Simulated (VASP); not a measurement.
# Al3InN4 (P4/mmm) in VASP: notebook

Runs on Al3InN4. Level: PBE. Tasks: relaxation of cell and atoms.

Program: VASP 6.6.1. These are calculated values, not measurements. Logs are shortened: lines on timing, memory, paths and dates and some standing lists are left out, and cuts for length are marked.

## (1) The structure

It takes space group P4/mmm (No. 123, tetragonal). The conventional cell has a = 3.413 Å, b = 3.413 Å, c = 9.676 Å, α = 90.00°, β = 90.00°, γ = 90.00°. Al (site symmetry 4mm) has 6 N at 2.41 to 2.43 Å as nearest neighbours. Al (site symmetry 4/mmm) has 6 N at 2.41 to 2.46 Å as nearest neighbours. In (site symmetry 4/mmm) is surrounded by 6 N at 2.37 to 2.41 Å. N (site symmetry 4mm) has 1 In at 2.37 Å and 5 Al at 2.41 to 2.46 Å as nearest neighbours. N (site symmetry 4/mmm) is surrounded by 6 Al at 2.41 to 2.43 Å. Around N (site symmetry 4/mmm) lie 2 Al at 2.41 Å and 4 In at 2.41 Å.

The cell was built by a generator and needn't be a form met in nature.

## (2) Relaxation of cell and atoms, PBE

File INCAR:

```
SYSTEM = Al3InN4
  PREC = Normal
  ENCUT = 520
  EDIFF = 1E-4
  ISMEAR = 0
  SIGMA = 0.15
  LREAL = .False.
  LASPH = .True.
  NELM = 60
  ALGO = Fast
  ISIF = 3
  LWAVE = .False.
  LCHARG = .False.
  GGA = PE
  IBRION = 2
  NSW = 24
  EDIFFG = -0.08
```

File KPOINTS:

```
regular mesh
0
Gamma
  4 4 2
  0 0 0
```

File POSCAR:

```
Al3InN4
1.0
    3.4129208700      0.0000000000      0.0000000000
    0.0000000000      3.4129208700      0.0000000000
    0.0000000000      0.0000000000      9.6759688000
Al In N
3 1 4
Direct
    0.5000000000      0.5000000000      0.2512463300
    0.0000000000      0.0000000000      0.0000000000
    0.5000000000      0.5000000000      0.7487536700
    0.0000000000      0.0000000000      0.5000000000
    0.0000000000      0.0000000000      0.2546732100
    0.5000000000      0.5000000000      0.0000000000
    0.0000000000      0.0000000000      0.7453267900
    0.5000000000      0.5000000000      0.5000000000
```

Potentials or basis: VASP PAW PBE potentials, release 64 (Al, In_d, N).

Launch:

```console
$ cat potpaw_PBE.64/Al/POTCAR potpaw_PBE.64/In_d/POTCAR potpaw_PBE.64/N/POTCAR > POTCAR
$ mpirun -np 1 vasp_std > vasp.out
```

OUTCAR:

```text
SYSTEM = Al3InN4
   PREC = Normal
   ENCUT = 520
   EDIFF = 1E-4
   ISMEAR = 0
   LREAL = .False.
   LASPH = .True.
   NELM = 60
   ISIF = 3
   GGA = PE
   IBRION = 2
   NSW = 24
   EDIFFG = -0.08

 ion  position               nearest neighbor table
   1  0.500  0.500  0.251-   8 2.41   5 2.41   5 2.41   5 2.41   5 2.41   6 2.43   4 3.41   4 3.41
                             4 3.41   4 3.41
   2  0.000  0.000  0.000-   6 2.41   6 2.41   6 2.41   6 2.41   7 2.46   5 2.46
   3  0.500  0.500  0.749-   8 2.41   7 2.41   7 2.41   7 2.41   7 2.41   6 2.43   4 3.41   4 3.41
                             4 3.41   4 3.41
   4  0.000  0.000  0.500-   5 2.37   7 2.37   8 2.41   8 2.41   8 2.41   8 2.41   3 3.41   3 3.41
                             1 3.41   3 3.41   1 3.41   1 3.41   3 3.41   1 3.41
   5  0.000  0.000  0.255-   4 2.37   1 2.41   1 2.41   1 2.41   1 2.41   2 2.46
   6  0.500  0.500  0.000-   2 2.41   2 2.41   2 2.41   2 2.41   3 2.43   1 2.43
   7  0.000  0.000  0.745-   4 2.37   3 2.41   3 2.41   3 2.41   3 2.41   2 2.46
   8  0.500  0.500  0.500-   1 2.41   3 2.41   4 2.41   4 2.41   4 2.41   4 2.41

  LATTYP: Found a simple tetragonal cell.
 ALAT       =     3.4129208700
 C/A-ratio  =     2.8350990745

  Lattice vectors:

 A1 = (   3.4129208700,   0.0000000000,   0.0000000000)
 A2 = (   0.0000000000,   3.4129208700,   0.0000000000)
 A3 = (   0.0000000000,   0.0000000000,   9.6759688000)

Analysis of symmetry for initial positions (statically):
=====================================================================
 Subroutine PRICEL returns:
 Original cell was already a primitive cell.

 Routine SETGRP: Setting up the symmetry group for a
 simple tetragonal supercell.

 Subroutine GETGRP returns: Found 16 space group operations
 (whereof 16 operations were pure point group operations)
 out of a pool of 16 trial point group operations.

The static configuration has the point symmetry D_4h.

Analysis of symmetry for dynamics (positions and initial velocities):
=====================================================================
 Subroutine PRICEL returns:
 Original cell was already a primitive cell.

 Routine SETGRP: Setting up the symmetry group for a
 simple tetragonal supercell.

 Subroutine GETGRP returns: Found 16 space group operations
 (whereof 16 operations were pure point group operations)
 out of a pool of 16 trial point group operations.

The dynamic configuration has the point symmetry D_4h.

 Subroutine INISYM returns: Found 16 space group operations
 (whereof 16 operations are pure point group operations),
 and found     1 'primitive' translations

----------------------------------------------------------------------------------------

                                     Primitive cell

  volume of cell :     112.7060

  direct lattice vectors                    reciprocal lattice vectors
[... 91 lines left out ...]
   NFREE  =      1    steps in history (QN), initial steepest desc. (CG)
   ISIF   =      3    stress and relaxation
   ISYM   =      2    0-nonsym 1-usesym 2-fastsym
   POTIM  = 0.5000    time-step for ionic-motion
   TEBEG  =    0.0;   TEEND  =   0.0 temperature during run
   PSTRESS=    0.0 pullay stress
   NELECT =      42.0000    total number of electrons
   NUPDOWN=      -1.0000    fix difference up-down
   EMIN   =  10.00;   EMAX   =-10.00  energy-range for DOS
   EFERMI =   0.00;   METHOD = LEGACY
   ISMEAR =     0;   SIGMA  =   0.15  broadening in eV -4-tet -1-fermi 0-gaus
   EFERMI_NEDOS =   21; number of points for ismear=-14 and -15
   IALGO  =     68    algorithm
   IMIX   =      4    mixing-type and parameters
     AMIX     =   0.40;   BMIX     =  1.00
     AMIX_MAG =   1.60;   BMIX_MAG =  1.00
  volume/ion in A,a.u.               =      14.09        95.07
  Fermi-wavevector in a.u.,A,eV,Ry     =   1.178082  2.226253 18.883225  1.387878
  Thomas-Fermi vector in A             =   2.314418
   LORBIT       =      0    0 simple, 1 ext, 2 COOP (PROOUT), +10 PAW based schemes
   GGA     = PE    functional components
   LHFCALC =     F    Hartree Fock is set to
   AEXX    =    0.0000 exact exchange contribution
   IVDW    =     0    specifies the selected vdW correction
   LEPSILON=     F    determine dielectric tensor
   LRPA    =     F    only Hartree local field effects (RPA)
 conjugate gradient relaxation of ions
 non-spin polarized calculation
 RMM-DIIS sequential band-by-band and
 Gauss-broadening in eV      SIGMA  =   0.15
  energy-cutoff  :      520.00
  volume of cell :      112.71
 maximum number of plane-waves:      3060
   NGX = 13   NGY = 13   NGZ = 35

--------------------------------------- Ionic step        1  -------------------------------------------

 number of electron      41.9999997 magnetization

 Free energy of the ion-electron system (eV)
  ---------------------------------------------------
  ext. energy  EPLUGINS =         0.00000000
  ---------------------------------------------------
  free energy    TOTEN  =       -46.34043766 eV

  energy without entropy =      -46.32964386  energy(sigma->0) =      -46.33504076

 E-fermi :   5.4307     XC(G=0): -10.3838

 val. band max:        5.3575501940   @ k =   0.5000   0.0000   0.0000
 cond. band min:       5.6319779445   @ k =   0.5000   0.5000   0.0000
 fundamental gap:      0.2744277505
 Fermi energy:         5.4306629798

 k-point     1 :       0.0000    0.0000    0.0000
  band No.  band energies     occupation
      1      -8.9847      2.00000
      2      -8.7225      2.00000
      3      -8.2535      2.00000
      4      -7.9932      2.00000
      5      -7.9932      2.00000
      6      -7.9649      2.00000
[... 456 lines left out ...]
  FREE ENERGIE OF THE ION-ELECTRON SYSTEM (eV)
  ---------------------------------------------------
  free  energy   TOTEN  =       -51.6663134782 eV

  energy  without entropy=      -51.6663134782  energy(sigma->0) =      -51.66631348

[... ionic steps 4 to 7 ...]

--------------------------------------- Ionic step        8  -------------------------------------------

 number of electron      42.0000015 magnetization

------------------------ aborting loop because EDIFF is reached ----------------------------------------
[... 79 lines left out ...]
--------------------------------------- Ionic step       10  -------------------------------------------

 number of electron      42.0000022 magnetization

 Free energy of the ion-electron system (eV)
  ---------------------------------------------------
  ext. energy  EPLUGINS =         0.00000000
  ---------------------------------------------------
  free energy    TOTEN  =       -52.29256358 eV

  energy without entropy =      -52.29256358  energy(sigma->0) =      -52.29256358

 E-fermi :  10.5555     XC(G=0): -12.0027

 val. band max:        9.8319742762   @ k =   0.5000   0.0000   0.0000
 cond. band min:      11.9748798476   @ k =   0.0000   0.0000   0.0000
 fundamental gap:      2.1429055714
 Fermi energy:        10.5555158332

 k-point     1 :       0.0000    0.0000    0.0000
  band No.  band energies     occupation
      1      -7.3610      2.00000
      2      -6.7024      2.00000
      3      -5.7792      2.00000
      4      -4.7674      2.00000
      5      -4.4785      2.00000
      6      -3.8482      2.00000
[... 372 lines left out ...]
  FREE ENERGIE OF THE ION-ELECTRON SYSTEM (eV)
  ---------------------------------------------------
  free  energy   TOTEN  =       -52.2925635788 eV

  energy  without entropy=      -52.2925635788  energy(sigma->0) =      -52.29256358

 reached required accuracy - stopping structural energy minimisation
```

CONTCAR:

```text
Al3InN4
   1.00000000000000
     3.0459461141779212    0.0000000000000000    0.0000000000000000
     0.0000000000000000    3.0459461141779212   -0.0000000000000000
    -0.0000000000000000    0.0000000000000000    8.4470104909168793
  Al              In              N
     3     1     4
Direct
     0.5000000000000000    0.5000000000000000    0.2324599050641955
     0.0000000000000000    0.0000000000000000    0.0000000000000000
     0.5000000000000000    0.5000000000000000    0.7675400949358047
     0.0000000000000000    0.0000000000000000    0.5000000000000000
     1.0000000000000000    0.0000000000000000    0.2301169848374736
     0.5000000000000000    0.5000000000000000    0.0000000000000000
     0.0000000000000000    0.0000000000000000    0.7698830151625263
     0.5000000000000000    0.5000000000000000    0.5000000000000000

  0.00000000E+00  0.00000000E+00  0.00000000E+00
  0.00000000E+00  0.00000000E+00  0.00000000E+00
  0.00000000E+00  0.00000000E+00  0.00000000E+00
  0.00000000E+00  0.00000000E+00  0.00000000E+00
  0.00000000E+00  0.00000000E+00  0.00000000E+00
  0.00000000E+00  0.00000000E+00  0.00000000E+00
  0.00000000E+00  0.00000000E+00  0.00000000E+00
  0.00000000E+00  0.00000000E+00  0.00000000E+00
```

Run time: 2.5 min. Hardware: 1 thread of Intel Xeon Platinum 8259CL at 2.50GHz (Skylake/Cascade Lake), shared host; peak memory 0.18 GiB.

What came out:

* Free energy: -52.2926 eV
* Relaxed volume: 9.80 Å³/atom
* Relaxed cell: a = 3.046 Å, b = 3.046 Å, c = 8.447 Å, α = 90.00°, β = 90.00°, γ = 90.00°
* Space group after relaxing (to 0.05 Å): P4/mmm (No. 123)
* Energy gained by relaxing: 744.0 meV/atom
* Ionic steps: 10
* Pressure after relaxing: 0.0 GPa
* Largest force after relaxing: 0.017 eV/Å
* Band gap on the k mesh: 2.14 eV, indirect (least direct gap 2.88 eV)

Forces in eV/Å, atoms in the order of the input:
```
Al   0.000  0.000 -0.004
Al   0.000  0.000  0.000
Al   0.000  0.000  0.004
In   0.000  0.000  0.000
N    0.000  0.000 -0.017
N    0.000  0.000  0.000
N    0.000  0.000  0.017
N    0.000  0.000  0.000
```

Step by step:
| step | energy change (eV) | largest force (eV/Å) | pressure (GPa) | volume (Å³) |
| --- | --- | --- | --- | --- |
| 1 | 0.0000 | 1.0818 | -35.01 | 112.71 |
| 2 | -4.5096 | 3.2095 | 35.28 | 69.58 |
| 3 | -5.3259 | 2.6052 | 0.20 | 78.44 |
| 4 | -5.3244 | 2.6397 | 2.73 | 77.84 |
| 5 | -5.7236 | 1.5449 | 4.60 | 76.45 |
| 6 | -5.7282 | 1.6399 | 5.23 | 76.28 |
| 7 | -5.9374 | 0.4365 | -2.17 | 79.09 |
| 8 | -5.9377 | 0.3830 | -2.54 | 79.21 |
| 9 | -5.9440 | 0.3007 | 1.88 | 77.75 |
| 10 | -5.9521 | 0.0172 | -0.01 | 78.37 |

Final structure:
```
Al In N
1.0
     3.04595    0.00000    0.00000
     0.00000    3.04595    0.00000
     0.00000    0.00000    8.44701
Al In N
3 1 4
Direct
  0.50000 0.50000 0.23246
  0.00000 0.00000 0.00000
  0.50000 0.50000 0.76754
  0.00000 0.00000 0.50000
  0.00000 0.00000 0.23012
  0.50000 0.50000 0.00000
  0.00000 0.00000 0.76988
  0.50000 0.50000 0.50000
```

Levels at points of the mesh, in eV from the valence-band top:
| k point | band 17 | band 18 | band 19 | band 20 | band 21 | band 22 | band 23 | band 24 | band 25 | band 26 |
| --- | --- | --- | --- | --- | --- | --- | --- | --- | --- | --- |
| (0.00, 0.00, 0.00) | -2.16 | -2.16 | -1.12 | -0.74 | -0.74 | 2.14 | 2.44 | 4.80 | 5.05 | 5.64 |
| (0.50, 0.00, 0.00) | -1.70 | -1.60 | -1.58 | -0.93 | 0.00 | 3.92 | 4.10 | 6.29 | 6.44 | 7.57 |
| (0.50, 0.50, 0.00) | -4.24 | -3.38 | -3.26 | -2.98 | -2.98 | 2.19 | 2.23 | 5.54 | 5.65 | 5.65 |
| (0.00, 0.00, 0.50) | -2.32 | -1.67 | -1.67 | -0.88 | -0.88 | 2.75 | 3.55 | 3.58 | 4.69 | 4.82 |
| (0.50, 0.00, 0.50) | -2.02 | -1.70 | -1.70 | -1.66 | 0.00 | 4.69 | 4.96 | 5.28 | 5.61 | 7.19 |
| (0.50, 0.50, 0.50) | -4.02 | -3.83 | -3.63 | -3.44 | -3.44 | 3.11 | 3.36 | 3.97 | 5.12 | 6.42 |

Caveat: the k mesh is coarse (spacing up to 0.46 Å⁻¹), so the values aren't converged; the volume moved by over 15 % at a fixed basis, so the end points are rough; spin-orbit coupling is left out, which moves the levels of the heavy elements; the relaxation stopped at a loose force limit of 0.08 eV/Å, so its end isn't a converged minimum. A k mesh can miss the band edges.

## (3) Relaxation of cell and atoms, PBE

This run uses another cell than the first one, of 14.66 Å³/atom, 1.041 times its volume.

INCAR is that of step 2.

File KPOINTS:

```
regular mesh
0
Gamma
  4 4 4
  0 0 0
```

File POSCAR:

```
Al3InN4
1.0
   -2.4598353000      2.4598353000      4.8460295700
    2.4598353000     -2.4598353000      4.8460295700
    2.4598353000      2.4598353000     -4.8460295700
Al In N
3 1 4
Direct
    0.2500000000      0.7500000000      0.5000000000
    0.7500000000      0.2500000000      0.5000000000
    0.0000000000      0.0000000000      0.0000000000
    0.5000000000      0.5000000000      0.0000000000
    0.5000000000      0.0000000000      0.5000000000
    0.0000000000      0.5000000000      0.5000000000
    0.7476819800      0.7476819800      0.0000000000
    0.2523180200      0.2523180200      0.0000000000
```

Potentials or basis: VASP PAW PBE potentials, release 64 (Al, In_d, N).

Launch:

```console
$ cat potpaw_PBE.64/Al/POTCAR potpaw_PBE.64/In_d/POTCAR potpaw_PBE.64/N/POTCAR > POTCAR
$ mpirun -np 1 vasp_std > vasp.out
```

Wall time 3.1 min (1 thread of Intel Xeon Platinum 8259CL at 2.50GHz (Skylake/Cascade Lake), shared host); peak memory 0.23 GiB.

It converged, with:

* Free energy: -52.3028 eV
* Relaxed volume: 9.74 Å³/atom
* Relaxed cell: a = 5.196 Å, b = 5.196 Å, c = 5.196 Å, α = 131.10°, β = 131.10°, γ = 71.65°
* Space group after relaxing (to 0.05 Å): I4/mmm (No. 139)
* Energy gained by relaxing: 846.8 meV/atom
* Ionic steps: 9
* Pressure after relaxing: 0.1 GPa
* Largest force after relaxing: 0.040 eV/Å
* Band gap on the k mesh: 2.19 eV, indirect (least direct gap 3.05 eV)

Forces in eV/Å, atoms in the order of the input:
```
Al   0.000  0.000  0.000
Al   0.000  0.000  0.000
Al   0.000  0.000  0.000
In   0.000  0.000  0.000
N    0.000  0.000  0.000
N    0.000  0.000  0.000
N    0.000  0.000 -0.040
N    0.000  0.000  0.040
```

Stress tensor (GPa, compression positive):
```
0.08 0.00 0.00
0.00 0.08 0.00
0.00 0.00 0.17
```

The path:
```csv
step,energy change (eV),largest force (eV/Å),pressure (GPa),volume (Å³)
1,0.0000,1.0306,-35.57,117.29
2,-5.7482,3.2509,31.12,70.26
3,-6.4045,2.6487,1.80,78.26
4,-6.3988,2.6170,-1.22,78.94
5,-6.7636,0.3433,0.37,77.74
6,-6.7684,0.0602,0.99,77.59
7,-6.7731,0.0269,-0.77,78.23
8,-6.7731,0.0197,-0.72,78.20
9,-6.7745,0.0400,0.11,77.95
```

Final structure:
```
Al In N
1.0
    -2.15070    2.15070    4.21305
     2.15070   -2.15070    4.21305
     2.15070    2.15070   -4.21305
Al In N
3 1 4
Direct
  0.25000 0.75000 0.50000
  0.75000 0.25000 0.50000
  0.00000 0.00000 0.00000
  0.50000 0.50000 0.00000
  0.50000 0.00000 0.50000
  0.00000 0.50000 0.50000
  0.76819 0.76819 0.00000
  0.23181 0.23181 0.00000
```

Levels at points of the mesh, in eV from the valence-band top:
| k point | band 17 | band 18 | band 19 | band 20 | band 21 | band 22 | band 23 | band 24 | band 25 | band 26 |
| --- | --- | --- | --- | --- | --- | --- | --- | --- | --- | --- |
| (0.00, 0.00, 0.00) | -3.41 | -3.41 | -1.12 | -0.86 | -0.86 | 2.19 | 2.46 | 5.28 | 5.68 | 6.36 |
| (0.50, 0.00, 0.00) | -2.81 | -2.60 | -2.36 | -1.93 | -1.31 | 5.08 | 5.85 | 6.28 | 6.42 | 7.55 |
| (0.50, 0.50, 0.00) | -1.72 | -1.60 | -1.50 | -0.93 | 0.00 | 3.98 | 4.29 | 6.20 | 6.34 | 7.33 |
| (0.50, 0.50, 0.50) | -3.13 | -2.34 | -2.34 | -2.29 | -2.29 | 2.21 | 2.24 | 5.14 | 5.63 | 5.77 |

Caveat: the k mesh is coarse (spacing up to 0.45 Å⁻¹), so the values aren't converged; the volume moved by over 15 % at a fixed basis, so the end points are rough; spin-orbit coupling is left out, which moves the levels of the heavy elements; the relaxation stopped at a loose force limit of 0.08 eV/Å, so its end isn't a converged minimum. As with any semilocal functional, this PBE gap is likely too small.
